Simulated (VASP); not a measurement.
# MnSe (rocksalt type) (Fm-3m) in VASP: further runs

The runs below take MnSe (rocksalt type) through single point, with PBEsol.

Program: VASP 6.6.1. These are calculated values, not measurements. Logs are shortened: lines on timing, memory, paths and dates and some standing lists are left out, and cuts for length are marked.

## (1) The cell of the first run

It takes space group Fm-3m (No. 225, cubic). The conventional cell has a = 3.958 Å, b = 3.958 Å, c = 3.958 Å, α = 90.00°, β = 90.00°, γ = 90.00°. Within 2.6 Å of Mn (site symmetry m-3m) lie 6 Se at 1.98 Å. Within 2.6 Å of Se (site symmetry m-3m) lie 6 Mn at 1.98 Å.

## (2) Single point, PBEsol, collinear spin, ferromagnetic start (volume scaled by 0.43)

The input, INCAR:

```
ALGO = Normal ; EDIFF = 1E-7
ENCUT = 520 ; GGA = PS
ISIF = 2 ; ISMEAR = -1
ISPIN = 2 ; LASPH = True
LCHARG = True ; LELF = True
LMAXMIX = 4 ; LORBIT = 11
LREAL = False ; LVHAR = True
LWAVE = False ; MAGMOM = 3 0
NBANDS = 20 ; NELM = 150
PREC = Accurate ; SIGMA = 0.08
```

The input, KPOINTS:

```
k-points
0
Gamma
  15 15 15
```

The input, POSCAR:

```
MnSe
1.0
    0.0000000000      1.9792127876      1.9792127876
    1.9792127876      0.0000000000      1.9792127876
    1.9792127876      1.9792127876      0.0000000000
Mn Se
1 1
Direct
    0.0000000000      0.0000000000      0.0000000000
    0.5000000000      0.5000000000      0.5000000000
```

Potentials or basis: VASP PAW PBE potentials, release 64 (Mn_pv, Se).

The run is started by

```
$ cat potpaw_PBE.64/Mn_pv/POTCAR potpaw_PBE.64/Se/POTCAR > POTCAR
$ mpirun -np 1 vasp_std > vasp.out
```

OUTCAR:

```text
EDIFF = 1E-7
   ENCUT = 520
   GGA = PS
   ISIF = 2
   ISMEAR = -1
   ISPIN = 2
   LASPH = True
   LORBIT = 11
   LREAL = False
   NELM = 150
   PREC = Accurate

 ion  position               nearest neighbor table
   1  0.000  0.000  0.000-   2 1.98   2 1.98   2 1.98   2 1.98   2 1.98   2 1.98
   2  0.500  0.500  0.500-   1 1.98   1 1.98   1 1.98   1 1.98   1 1.98   1 1.98

  LATTYP: Found a face centered cubic cell.
 ALAT       =     3.9584255752

  Lattice vectors:

 A1 = (   0.0000000000,   1.9792127876,   1.9792127876)
 A2 = (   1.9792127876,   0.0000000000,   1.9792127876)
 A3 = (   1.9792127876,   1.9792127876,   0.0000000000)

Analysis of symmetry for initial positions (statically):
=====================================================================
 Subroutine PRICEL returns:
 Original cell was already a primitive cell.

 Routine SETGRP: Setting up the symmetry group for a
 face centered cubic supercell.

 Subroutine GETGRP returns: Found 48 space group operations
 (whereof 48 operations were pure point group operations)
 out of a pool of 48 trial point group operations.

The static configuration has the point symmetry O_h .

Analysis of symmetry for dynamics (positions and initial velocities):
=====================================================================
 Subroutine PRICEL returns:
 Original cell was already a primitive cell.

 Routine SETGRP: Setting up the symmetry group for a
 face centered cubic supercell.

 Subroutine GETGRP returns: Found 48 space group operations
 (whereof 48 operations were pure point group operations)
 out of a pool of 48 trial point group operations.

The dynamic configuration has the point symmetry O_h .

Analysis of structural, dynamic, and magnetic symmetry:
=====================================================================
 Subroutine PRICEL returns:
 Original cell was already a primitive cell.

 Routine SETGRP: Setting up the symmetry group for a
 face centered cubic supercell.

 Subroutine GETGRP returns: Found 48 space group operations
 (whereof 48 operations were pure point group operations)
 out of a pool of 48 trial point group operations.

The overall configuration has the point symmetry O_h .

 Subroutine INISYM returns: Found 48 space group operations
 (whereof 48 operations are pure point group operations),
 and found     1 'primitive' translations

----------------------------------------------------------------------------------------

                                     Primitive cell

  volume of cell :      15.5063

  direct lattice vectors                    reciprocal lattice vectors
     0.000000000  1.979212788  1.979212788    -0.252625692  0.252625692  0.252625692
     1.979212788  0.000000000  1.979212788     0.252625692 -0.252625692  0.252625692
     1.979212788  1.979212788  0.000000000     0.252625692  0.252625692 -0.252625692

  length of vectors
     2.799029567  2.799029567  2.799029567     0.437560534  0.437560534  0.437560534

  position of ions in fractional coordinates (direct lattice)
     0.000000000  0.000000000  0.000000000
     0.500000000  0.500000000  0.500000000

  ion indices of the primitive-cell ions
   primitive index   ion index
                 1           1
                 2           2

----------------------------------------------------------------------------------------

 KPOINTS: k-points

Automatic generation of k-mesh.
 Grid dimensions read from file:
 generate k-points for:   15   15   15

 Generating k-lattice:

  Cartesian coordinates                     Fractional coordinates (reciprocal lattice)
    -0.016841713  0.016841713  0.016841713     0.066666667  0.000000000  0.000000000
     0.016841713 -0.016841713  0.016841713     0.000000000  0.066666667  0.000000000
     0.016841713  0.016841713 -0.016841713     0.000000000  0.000000000  0.066666667

  Length of vectors
     0.029170702  0.029170702  0.029170702

  Shift w.r.t. Gamma in fractional coordinates (k-lattice)
     0.000000000  0.000000000  0.000000000

 Subroutine IBZKPT returns following result:
 ===========================================

 Found    120 irreducible k-points:

 Following reciprocal coordinates:
            Coordinates               Weight
  0.000000  0.000000  0.000000      1.000000
  0.066667  0.000000  0.000000      8.000000
  0.133333  0.000000  0.000000      8.000000
  0.200000  0.000000  0.000000      8.000000
  0.266667  0.000000  0.000000      8.000000
  0.333333  0.000000  0.000000      8.000000
[... 16 lines left out ...]
  0.133333  0.133333  0.000000      6.000000
  0.200000  0.133333  0.000000     24.000000
 [... further k-points ...]
   k-points           NKPTS =    120   k-points in BZ     NKDIM =    120   number of bands    NBANDS=     20
   number of dos      NEDOS =    301   number of ions     NIONS =      2
   total plane-waves  NPLWV =  13824
   dimension x,y,z NGX =    24 NGY =   24 NGZ =   24
   dimension x,y,z NGXF=    48 NGYF=   48 NGZF=   48
   ions per type =               1   1
   NGX,Y,Z   is equivalent  to a cutoff of  14.25, 14.25, 14.25 a.u.
   NGXF,Y,Z  is equivalent  to a cutoff of  28.51, 28.51, 28.51 a.u.
 SYSTEM =  unknown system
   PREC   = accura    normal or accurate (medium, high low for compatibility)
   ISTART =      0    job   : 0-new  1-cont  2-samecut
   ICHARG =      2    charge: 1-file 2-atom 10-const
   ISPIN  =      2    spin polarized calculation?
   LNONCOLLINEAR =      F non collinear calculations
   LSORBIT =      F    spin-orbit coupling
   LASPH  =      T    aspherical Exc in radial PAW
   ENCUT  =  520.0 eV  38.22 Ry    6.18 a.u.   5.20  5.20  5.20*2*pi/ulx,y,z
   NELM   =    150;   NELMIN=  2; NELMDL= -5     # of ELM steps
   EDIFF  = 0.1E-06   stopping-criterion for ELM
   LREAL  =      F    real-space projection
   EDIFFG = 0.1E-05   stopping-criterion for IOM
   NSW    =      0    number of steps for IOM
   IBRION =     -1    ionic relax: 0-MD 1-quasi-New 2-CG
   NFREE  =      0    steps in history (QN), initial steepest desc. (CG)
   ISIF   =      2    stress and relaxation
   ISYM   =      2    0-nonsym 1-usesym 2-fastsym
   POTIM  = 0.5000    time-step for ionic-motion
   TEBEG  =    0.0;   TEEND  =   0.0 temperature during run
   PSTRESS=    0.0 pullay stress
   NELECT =      19.0000    total number of electrons
   NUPDOWN=      -1.0000    fix difference up-down
   EMIN   =  10.00;   EMAX   =-10.00  energy-range for DOS
   EFERMI =   0.00;   METHOD = LEGACY
   ISMEAR =    -1;   SIGMA  =   0.08  broadening in eV -4-tet -1-fermi 0-gaus
   EFERMI_NEDOS =   21; number of points for ismear=-14 and -15
   IALGO  =     38    algorithm
   IMIX   =      4    mixing-type and parameters
     AMIX     =   0.40;   BMIX     =  1.00
     AMIX_MAG =   1.60;   BMIX_MAG =  1.00
  volume/ion in A,a.u.               =       7.75        52.32
  Fermi-wavevector in a.u.,A,eV,Ry     =   1.751823  3.310465 41.754697  3.068884
  Thomas-Fermi vector in A             =   2.822273
   LORBIT       =     11    0 simple, 1 ext, 2 COOP (PROOUT), +10 PAW based schemes
   GGA     = PS    functional components
   LHFCALC =     F    Hartree Fock is set to
   AEXX    =    0.0000 exact exchange contribution
   IVDW    =     0    specifies the selected vdW correction
   LEPSILON=     F    determine dielectric tensor
   LRPA    =     F    only Hartree local field effects (RPA)
 spin polarized calculation
  energy-cutoff  :      520.00
  volume of cell :       15.51
 maximum number of plane-waves:       432
 NGX is ok and might be reduce to    24
   NGX = 11   NGY = 11   NGZ = 11

 number of electron      19.0000007 magnetization      -0.0038567

 number of electron      19.0000007 magnetization       0.0003652

 Free energy of the ion-electron system (eV)
  ---------------------------------------------------
  ext. energy  EPLUGINS =         0.00000000
  ---------------------------------------------------
  free energy    TOTEN  =        -3.77847889 eV

  energy without entropy =       -3.72701564  energy(sigma->0) =       -3.75274727

 E-fermi :  19.8643     XC(G=0): -15.7440

 val. band max:       19.8571847159   @ k =  -0.4667   0.3333   0.1333
 cond. band min:      19.8732979187   @ k =   0.4667   0.4000   0.0667
 fundamental gap:      0.0161132029
 Fermi energy:        19.8642977160

 spin component 1

 k-point     1 :       0.0000    0.0000    0.0000
  band No.  band energies     occupation
      1     -28.4905      1.00000
      2     -28.4905      1.00000
      3     -28.4905      1.00000
      4      -3.1227      1.00000
      5      15.2014      1.00000
      6      15.2014      1.00000
[... 12 lines left out ...]
     19      42.0194      0.00000
     20      42.0194      0.00000

 k-point     2 :       0.0667    0.0000    0.0000
  band No.  band energies     occupation
      1     -28.5122      1.00000
      2     -28.4909      1.00000
      3     -28.4909      1.00000
      4      -2.9786      1.00000
      5      14.7915      1.00000
      6      15.1483      1.00000
[... 12 lines left out ...]
     19      40.1740      0.00000
     20      42.3256      0.00000

 k-point     3 :       0.1333    0.0000    0.0000
  band No.  band energies     occupation
      1     -28.5731      1.00000
      2     -28.4920      1.00000
      3     -28.4920      1.00000
      4      -2.5531      1.00000
      5      13.6895      1.00000
      6      14.5000      1.00000
[... 12 lines left out ...]
     19      38.7727      0.00000
     20      43.0323      0.00000

 k-point     4 :       0.2000    0.0000    0.0000
  band No.  band energies     occupation
      1     -28.6616      1.00000
      2     -28.4937      1.00000
      3     -28.4937      1.00000
      4      -1.8662      1.00000
      5      12.1624      1.00000
      6      13.5404      1.00000
[... 429 lines left out ...]
 k-point    23 :       0.1333    0.1333    0.0000
  band No.  band energies     occupation
      1     -28.5557      1.00000
      2     -28.5157      1.00000
      3     -28.5157      1.00000
      4      -2.3802      1.00000
      5      13.3088      1.00000
      6      14.4671      1.00000
[... 12 lines left out ...]
     19      42.0024      0.00000
     20      44.1995      0.00000

 k-point    24 :       0.2000    0.1333    0.0000
  band No.  band energies     occupation
      1     -28.6136      1.00000
      2     -28.5267      1.00000
      3     -28.5172      1.00000
      4      -1.8964      1.00000
      5      12.2539      1.00000
      6      13.5873      1.00000
[... 12 lines left out ...]
     19      41.4072      0.00000
     20      45.0149      0.00000

 [... further k-points ...]

 spin component 2

 k-point     1 :       0.0000    0.0000    0.0000
  band No.  band energies     occupation
      1     -28.4902      1.00000
      2     -28.4902      1.00000
      3     -28.4902      1.00000
      4      -3.1227      1.00000
      5      15.2017      1.00000
      6      15.2017      1.00000
[... 12 lines left out ...]
     19      42.0196      0.00000
     20      42.0196      0.00000

 k-point     2 :       0.0667    0.0000    0.0000
  band No.  band energies     occupation
      1     -28.5119      1.00000
      2     -28.4906      1.00000
      3     -28.4906      1.00000
      4      -2.9785      1.00000
      5      14.7917      1.00000
      6      15.1485      1.00000
[... 12 lines left out ...]
     19      40.1741      0.00000
     20      42.3257      0.00000

 k-point     3 :       0.1333    0.0000    0.0000
  band No.  band energies     occupation
      1     -28.5728      1.00000
      2     -28.4917      1.00000
      3     -28.4917      1.00000
      4      -2.5530      1.00000
      5      13.6897      1.00000
      6      14.5002      1.00000
[... 12 lines left out ...]
     19      38.7728      0.00000
     20      43.0325      0.00000

 k-point     4 :       0.2000    0.0000    0.0000
  band No.  band energies     occupation
      1     -28.6613      1.00000
      2     -28.4933      1.00000
      3     -28.4933      1.00000
      4      -1.8661      1.00000
      5      12.1626      1.00000
      6      13.5406      1.00000
[... 429 lines left out ...]
 k-point    23 :       0.1333    0.1333    0.0000
  band No.  band energies     occupation
      1     -28.5554      1.00000
      2     -28.5154      1.00000
      3     -28.5154      1.00000
      4      -2.3801      1.00000
      5      13.3089      1.00000
      6      14.4673      1.00000
[... 12 lines left out ...]
     19      42.0025      0.00000
     20      44.1997      0.00000

 k-point    24 :       0.2000    0.1333    0.0000
  band No.  band energies     occupation
      1     -28.6133      1.00000
      2     -28.5264      1.00000
      3     -28.5169      1.00000
      4      -1.8963      1.00000
      5      12.2540      1.00000
      6      13.5875      1.00000
[... 12 lines left out ...]
     19      41.4073      0.00000
     20      45.0150      0.00000

 [... further k-points ...]
[... 5 lines left out ...]
  --------------------------------------------------------------------------------------
  -------------------------------------------------------------------------------------
  Total       36.4689188     36.4689188     36.4689188     -0.0000000     -0.0000000      0.0000000
  in kB     3768.1311514   3768.1311514   3768.1311514     -0.0000000     -0.0000000      0.0000000
  external PRESSURE =    3768.1311514 kB  Pullay stress =       0.0000000 kB

 VOLUME and BASIS-vectors are now :
 -----------------------------------------------------------------------------
  energy-cutoff  :      520.00
  volume of cell :       15.51
      direct lattice vectors                 reciprocal lattice vectors
     0.000000000  1.979212788  1.979212788    -0.252625692  0.252625692  0.252625692
     1.979212788  0.000000000  1.979212788     0.252625692 -0.252625692  0.252625692
     1.979212788  1.979212788  0.000000000     0.252625692  0.252625692 -0.252625692

 POSITION                                       TOTAL-FORCE (eV/Angst)
 -----------------------------------------------------------------------------------
      0.00000      0.00000      0.00000         0.000000      0.000000      0.000000
      1.97921      1.97921      1.97921        -0.000000      0.000000      0.000000
 -----------------------------------------------------------------------------------
    total drift:                                0.000000     -0.000000     -0.000000

  FREE ENERGIE OF THE ION-ELECTRON SYSTEM (eV)
  ---------------------------------------------------
  free  energy   TOTEN  =        -3.7784788891 eV

  energy  without entropy=       -3.7270156439  energy(sigma->0) =       -3.75274727

 total charge

# of ion       s       p       d       tot
------------------------------------------
    1        0.534   6.738   6.617  13.889
    2        1.503   2.871   0.508   4.882
--------------------------------------------------
tot          2.037   9.609   7.125  18.771

 magnetization (x)

# of ion       s       p       d       tot
------------------------------------------
    1        0.000   0.000   0.000   0.000
    2       -0.000   0.000   0.000   0.000
--------------------------------------------------
tot          0.000   0.000   0.000   0.000
```

Wall time 70 s (1 thread of Intel Xeon Platinum 8488C (Sapphire Rapids), shared host); peak memory 0.2 GiB.

Results:

| Item | Value |
| --- | --- |
| Free energy | -3.7785 eV |
| Pressure | 376.8 GPa |
| Net moment | 0.00 μB per cell |
| Valence electrons inside the program's atomic spheres | Mn 13.89; Se 4.88 |

Caveat: the starting moments collapsed, and a magnetic state may lie lower; the PAW data sets were made with another functional, which shifts forces and pressure a little; semilocal functionals often make such compounds metallic where correlation or magnetic order opens a gap, which also shifts bond lengths.

(Continued in part 2 of 2.)
